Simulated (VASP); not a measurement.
Method: PBEsol GGA, VASP's PBE PAW potentials (set 64) (plane waves; VASP).

VASP ran on this input.

### KPOINTS
```
Automatic mesh
0
Gamma
  7 7 4
0 0 0
```

### INCAR
```
# general
SYSTEM  = BiOF
PREC    = Accurate
ENCUT   = 520
LREAL   = .FALSE.
LASPH   = .TRUE.

# electronic loop
EDIFF   = 1E-7
NELM    = 100
ALGO    = Normal
LMAXMIX = 4

# smearing
ISMEAR  = -5

# functional
GGA     = PS

# ions
ISIF    = 2

# output
LWAVE   = .FALSE.
LCHARG  = .TRUE.
LORBIT  = 11
NEDOS   = 601

# other
LEFG    = .TRUE.
```

POSCAR:
```
BiOF
3.7341420
  0.9999999873   0.0000000000   0.0000000000
  0.0000000000   0.9999999873   0.0000000000
  0.0000000000   0.0000000000   1.6503143560
Bi O F
2 2 2
Cart
  0.9999999873   0.4999999937   1.3027772918
  0.4999999937   0.0000000000   0.3475370642
  0.9999999873   0.9999999873   0.0000000000
  0.4999999937   0.4999999937   0.0000000000
  0.4999999937   0.0000000000   1.0724616031
  0.0000000000   0.4999999937   0.5778527528
```

POTCAR, in this order: Bi_d O F (PBE.64 set). Program: vasp_std.

Output

OSZICAR:
```
       N       E                     dE             d eps       ncg     rms          rms(c)
DAV:   1     0.716692604809E+03    0.71669E+03   -0.29747E+04  1980   0.214E+03
DAV:   2     0.579924466655E+02   -0.65870E+03   -0.64445E+03  2164   0.582E+02
DAV:   3    -0.350910811310E+02   -0.93084E+02   -0.92189E+02  2369   0.220E+02
DAV:   4    -0.389635406441E+02   -0.38725E+01   -0.38537E+01  2201   0.477E+01
DAV:   5    -0.391209371396E+02   -0.15740E+00   -0.15731E+00  2802   0.946E+00    0.130E+01
DAV:   6    -0.340425888664E+02    0.50783E+01   -0.24586E+01  2992   0.477E+01    0.445E+00
DAV:   7    -0.340687224945E+02   -0.26134E-01   -0.27170E+00  2190   0.912E+00    0.277E+00
DAV:   8    -0.340373284488E+02    0.31394E-01   -0.46269E-01  2768   0.474E+00    0.890E-01
DAV:   9    -0.340213734726E+02    0.15955E-01   -0.12697E-01  2950   0.278E+00    0.297E-01
DAV:  10    -0.340213640478E+02    0.94248E-05   -0.15911E-02  2488   0.968E-01    0.906E-02
DAV:  11    -0.340218751158E+02   -0.51107E-03   -0.20298E-03  2752   0.374E-01    0.593E-02
DAV:  12    -0.340218474179E+02    0.27698E-04   -0.24833E-04  2771   0.129E-01    0.148E-02
DAV:  13    -0.340218478335E+02   -0.41557E-06   -0.60218E-05  2600   0.727E-02    0.559E-03
DAV:  14    -0.340218478426E+02   -0.91022E-08   -0.46522E-06  2772   0.188E-02    0.236E-03
DAV:  15    -0.340218477855E+02    0.57063E-07   -0.78152E-07  2138   0.698E-03
   1 F= -.34021848E+02 E0= -.34021848E+02  d E =0.000000E+00
```

File OUTCAR:
```
------------------------ aborting loop because EDIFF is reached ----------------------------------------
  FORCE on cell =-STRESS in cart. coord.  units (eV):
  Direction    XX          YY          ZZ          XY          YZ          ZX
  --------------------------------------------------------------------------------------
  Total        0.0569096      0.0569096      0.0051390      0.0000000      0.0000000      0.0000000
  in kB        1.0611009      1.0611009      0.0958183      0.0000000      0.0000000      0.0000000
  external PRESSURE =       0.7393400 kB  Pullay stress =       0.0000000 kB
  volume of cell :       85.93
      direct lattice vectors                 reciprocal lattice vectors
     3.734141953  0.000000000  0.000000000     0.267799139  0.000000000  0.000000000
     0.000000000  3.734141953  0.000000000     0.000000000  0.267799139  0.000000000
     0.000000000  0.000000000  6.162508150     0.000000000  0.000000000  0.162271591
 POSITION                                       TOTAL-FORCE (eV/Angst)
 -----------------------------------------------------------------------------------
      0.00000      1.86707      4.86476        -0.000000      0.000000     -0.007391
      1.86707      0.00000      1.29775         0.000000      0.000000      0.007391
      0.00000      0.00000      0.00000        -0.000000      0.000000      0.000000
      1.86707      1.86707      0.00000        -0.000000     -0.000000      0.000000
      1.86707      0.00000      4.00472        -0.000000      0.000000     -0.015116
      0.00000      1.86707      2.15778        -0.000000      0.000000      0.015116
 -----------------------------------------------------------------------------------
    total drift:                                0.000000      0.000000      0.000000
  FREE ENERGIE OF THE ION-ELECTRON SYSTEM (eV)
  ---------------------------------------------------
  free  energy   TOTEN  =       -34.0218477855 eV

  energy  without entropy=      -34.0218477855  energy(sigma->0) =      -34.02184779

 total charge

# of ion       s       p       d       tot
------------------------------------------
    1        1.643   0.840  10.021  12.504
    2        1.643   0.840  10.021  12.504
    3        1.574   3.432   0.000   5.006
    4        1.574   3.432   0.000   5.006
    5        1.738   4.299   0.000   6.037
    6        1.738   4.299   0.000   6.037
--------------------------------------------------
tot          9.908  17.143  20.042  47.093

 Electric field gradients after diagonalization (V/A^2)
 (convention: |V_zz| > |V_xx| > |V_yy|)
----------------------------------------------------------------------
 ion       V_xx      V_yy      V_zz     asymmetry (V_yy - V_xx)/ V_zz
----------------------------------------------------------------------
   1     109.956   109.956  -219.912       0.000
   2     109.956   109.956  -219.912       0.000
   3      -9.195    -9.195    18.391       0.000
   4      -9.195    -9.195    18.391       0.000
   5      14.957    14.957   -29.915       0.000
   6      14.957    14.957   -29.915       0.000
```
(Selected blocks of OUTCAR.)

The structure comes from a computed database's BiOF entry (P4/nmm); how it stands against other phases isn't given here. It was relaxed first.
